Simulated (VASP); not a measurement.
These are AM05 GGA, VASP's PBE PAW potentials (set 64) (plane waves; VASP) settings.

VASP ran on this input.

**KPOINTS**
```
K-points
0
gamma
 9 9 9
0 0 0
```

INCAR:
```
ISIF  =  2   # forces and stress, cell fixed
LMAXMIX  =  6
LASPH  =  T
ALGO  =  Normal   # blocked Davidson
LWAVE  =  F
ISMEAR  =  -5
LORBIT  =  11
EDIFF  =  1E-7
GGA  =  AM   # AM05
PREC  =  Accurate
LREAL  =  F
NELM  =  100   # most electronic steps
LEFG  =  T
NEDOS  =  601   # DOS grid
SYSTEM  =  Pt3Ti
ENCUT  =  520
LCHARG  =  T
```

File POSCAR:
```
Pt3Ti
1
    3.8909832931     0.0000000000     0.0000000000
    0.0000000000     3.8909832931     0.0000000000
    0.0000000000     0.0000000000     3.8909832931
Ti Pt
1 3
Direct
  0.0000000000   0.0000000000   0.0000000000
  0.0000000000   0.5000000000   0.5000000000
  0.5000000000   0.0000000000   0.5000000000
  0.5000000000   0.5000000000   0.0000000000
```

POTCAR, in this order: Ti_sv Pt (PBE.64 set). Program: vasp_std.

### Question
What will the output report for the number of irreducible k-points (NKPTS), largest plane-wave count, number of space-group operations, FFT grid (NGX, NGY, NGZ)?

### Answer

The number of irreducible k-points (NKPTS) comes out as 35, the largest plane-wave count comes out as 1604 and the number of space-group operations is 48. The FFT grid (NGX, NGY, NGZ) is 30 × 30 × 30.

The compound is Pt3Ti in the L1_2 structure. It was relaxed first.
